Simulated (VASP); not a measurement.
Data:

```
ZrN
1.0
    0.00000     2.29357     2.29357
    2.29357     0.00000     2.29357
    2.29357     2.29357     0.00000
Zr N
1 1
Direct
  0.00000   0.00000   0.00000
  0.50000   0.50000   0.50000
```

The numbers are results of r2SCAN meta-GGA, VASP's PBE PAW potentials (set 64) (plane waves; VASP 6.6.1), not measurements. Run with 520 eV cut-off, 15×15×15 Γ-centred mesh, tetrahedra with Blöchl corrections, potentials Zr_sv N.

### Question
Give the energies of bands 6 to 11 at the high-symmetry points, in eV from the Fermi level.

### Answer

| band | Γ | X | U | L | W |
|---|---|---|---|---|---|
| 6 | -3.06 | -5.01 | -5.91 | -8.10 | -5.89 |
| 7 | -3.06 | -3.58 | -5.17 | -6.15 | -5.15 |
| 8 | -3.06 | -3.58 | -4.90 | -6.15 | -5.15 |
| 9 | -0.43 | -3.57 | -0.78 | 3.08 | 1.00 |
| 10 | -0.43 | 3.42 | 3.46 | 3.12 | 1.00 |
| 11 | -0.43 | 4.54 | 3.70 | 3.12 | 4.55 |

It has no gap at this level: it comes out as a metal or semimetal.

The compound is ZrN in the rock salt structure. It was relaxed first. The electron count is odd and the run is not spin-polarised, which forces a metal.
